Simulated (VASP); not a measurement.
## KNbO$_{3}$ (space group R3m): computed properties

Level of theory: r2SCAN meta-GGA, VASP's PBE PAW potentials (set 64) (plane waves; VASP).

```
Item                                                                                                   Value
-----------------------------------------------  -----------------------------------------------------------
space group                                                                                        R3m (160)
cell                                             a = b = 5.6802 Å, c = 6.9883 Å, α = β = 90.00°, γ = 120.00°
volume per atom                                                                               13.02 Å^3/atom
band gap (over mesh and band path)                                                                   2.71 eV
smallest direct gap (over mesh and band path)                                                        3.64 eV
band-edge character without spin-orbit coupling                                             indirect, T to Γ
band gap with spin-orbit coupling                                                                    2.68 eV
density                                                                                           4.59 g/cm³
mean ε∞ (independent particles)                                                                         5.07
```

```yaml
crystal:
  lattice:
    - [2.84010, 1.63973, 2.32944]
    - [-2.84010, 1.63973, 2.32944]
    - [0.00000, -3.27946, 2.32944]
  atoms:
    - { symbol: K, position: [0.98621, 0.98621, 0.98621] }
    - { symbol: Nb, position: [0.49830, 0.49830, 0.49830] }
    - { symbol: O, position: [0.96743, 0.47077, 0.47077] }
    - { symbol: O, position: [0.47077, 0.96743, 0.47077] }
    - { symbol: O, position: [0.47077, 0.47077, 0.96743] }
```

The path is coarsely sampled, so an indirect gap can come out somewhat too large.

The structure comes from a computed database's KNbO3 entry (R3m); how it stands against other phases isn't given here. It was relaxed first. Symmetry was kept, so distortions that lower it aren't found.
